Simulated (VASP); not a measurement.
Crystal: InGaO2.

```
In Ga O
1.0
     3.99626    0.00000    0.00000
    -1.99813    3.46086    0.00000
     0.00000    0.00000    4.32353
In Ga O
1 1 2
Direct
  0.00000 0.00000 0.00000
  0.00000 0.00000 0.50000
  0.33333 0.66667 0.50000
  0.66667 0.33333 0.50000
```

The cell was built by a generator and needn't be a form met in nature.

| Property | Result |
| --- | --- |
| Program | VASP 6.6.1 |
| Task | relaxation of cell and atoms |
| Functional | PBE |
| Potentials or basis | VASP PAW PBE potentials, release 64 (In_d, Ga_d, O) |
| Cutoff | 520 eV |
| k mesh | 5 × 5 × 4 |
| Occupations | gaussian, width 0.15 eV |
| Spin | no spin polarisation |

At the start: pressure 20.9 GPa; volume 14.95 Å³/atom.

Task: Where does the relaxation end?

Result: Over 10 steps the energy falls by 595.9 meV/atom and the volume is 16.40 Å³/atom (+9.7 %); space group P6/mmm (No. 191, to 0.05 Å).

Step by step:
```tsv
step	energy change (eV)	largest force (eV/Å)	pressure (GPa)	volume (Å³)
1	0.0000	0.0000	20.86	59.80
2	-2.0239	0.0000	-9.93	76.01
3	-2.1296	0.0000	-3.97	70.56
4	-2.1475	0.0000	-6.36	72.07
5	-2.1472	0.0000	-6.02	71.80
6	-2.3586	0.0000	-0.35	66.15
7	-2.3700	0.0000	1.60	64.70
8	-2.3698	0.0000	0.78	64.91
9	-2.3817	0.0000	0.28	65.40
10	-2.3835	0.0000	0.14	65.61
```

Final structure:
```
CELL_PARAMETERS angstrom
3.71762 0.00000 0.00000
-1.85881 3.21956 0.00000
0.00000 0.00000 5.48156
ATOMIC_POSITIONS crystal
In 0.00000 0.00000 0.00000
Ga 0.00000 0.00000 0.50000
O 0.33333 0.66667 0.50000
O 0.66667 0.33333 0.50000
```

Caveat: the k mesh is coarse (spacing up to 0.36 Å⁻¹), so the values aren't converged.

Time and hardware: the PBE cell relaxation behind this (4 atoms in its input) needed 41 s of wall time on one MPI rank of Intel Xeon 6975P-C (Granite Rapids). Launch command: `mpirun -np 1 vasp_std > vasp.out`. The host was shared with other jobs, which can slow a run.
